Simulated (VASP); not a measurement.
VASP runs on FeAl (CsCl type) share one base input (PBE GGA, plane waves, VASP's PBE PAW potentials (set 64)) and change the settings named in each case.

### INCAR
```
SYSTEM = FeAl
PREC = Accurate; ENCUT = 400; LREAL = .FALSE.
LASPH = .TRUE.
EDIFF = 1E-6; NELM = 100; ALGO = Normal
LMAXMIX = 4
ISMEAR = 1; SIGMA = 0.1
GGA = PE
ISIF = 2
LWAVE = .FALSE.; LCHARG = .FALSE.
```

**KPOINTS**
```
Automatic mesh
0
gamma
  11 12 11
0 0 0
```

**POSCAR**
```
FeAl
1
    2.9102120000     0.0000000000     0.0000000000
    0.0000000000     2.8524460000     0.0000000000
    0.0000000000     0.0000000000     2.8970010000
Al Fe
1 1
Direct
  0.5000000000   0.5000000000   0.5000000000
  0.0093600000   0.0000000000   0.0000000000
```

POTCAR, in this order: Al Fe (PBE.64 set). Program: vasp_std.

| change | E(σ→0) (eV/atom) | pressure (GPa) | largest force (eV/Å) | −TS (eV) |
|---|---|---|---|---|
| base run | -6.3012 | -3.37 | 0.210 | -0.0003 |
| LDAU = .TRUE., LDAUJ = 0 0, LDAUL = -1 2, LDAUTYPE = 2, LDAUU = 0 1.0 | -5.7544 | -4.35 | 0.205 | 0.0004 |
| LDAU = .TRUE., LDAUJ = 0 0, LDAUL = -1 2, LDAUTYPE = 2, LDAUU = 0 2.0 | -5.2203 | -5.01 | 0.200 | 0.0009 |
| LDAU = .TRUE., LDAUJ = 0 0, LDAUL = -1 2, LDAUTYPE = 2, LDAUU = 0 3.0 | -4.7050 | -5.31 | (withheld) | -0.0002 |
| LDAU = .TRUE., LDAUJ = 0 0, LDAUL = -1 2, LDAUTYPE = 2, LDAUU = 0 4.0 | -4.2227 | -4.65 | 0.188 | 0.0002 |
| LDAU = .TRUE., LDAUJ = 0 0, LDAUL = -1 2, LDAUTYPE = 2, LDAUU = 0 5.0 | -3.7682 | -3.89 | 0.187 | 0.0003 |
| LDAU = .TRUE., LDAUJ = 0 0, LDAUL = -1 2, LDAUTYPE = 2, LDAUU = 0 6.0 | -3.3467 | -1.84 | 0.188 | 0.0004 |
| LDAU = .TRUE., LDAUJ = 0 0, LDAUL = -1 2, LDAUTYPE = 2, LDAUU = 0 8.0 | -2.6062 | 2.55 | 0.184 | -0.0003 |
| LDAU = .TRUE., LDAUJ = 0 0, LDAUL = -1 2, LDAUTYPE = 2, LDAUU = 0 5.0, LMAXMIX = 2 | -3.7682 | -4.70 | 0.187 | 0.0003 |

Q: What largest force belongs in the gap?

A: 
- LDAU = .TRUE., LDAUJ = 0 0, LDAUL = -1 2, LDAUTYPE = 2, LDAUU = 0 3.0, largest force (eV/Å): 0.195
The pressures with a U are only rough: at U = 5 eV, LMAXMIX = 4 and 2 give -3.89 and -4.70 GPa at the same energy and force, though this tag only steers the density mixing. The small −TS values scatter with U and show no trend.

Energies of different potentials or functionals, or at different U, can't be compared.

Left out are runs that ran out of time, are held back, or changed the cell or the kind of run, fixed moments of cells without a moment, rows past the twelfth, gaps on odd meshes, pressures of charged cells and columns that move by less than the noise.

The compound is FeAl in the CsCl type structure. The cell was not relaxed at this level, it is distorted from the ideal structure. The run is not spin-polarised, so no magnetic state was tried. The electron count is odd and the run is not spin-polarised, which forces a metal.
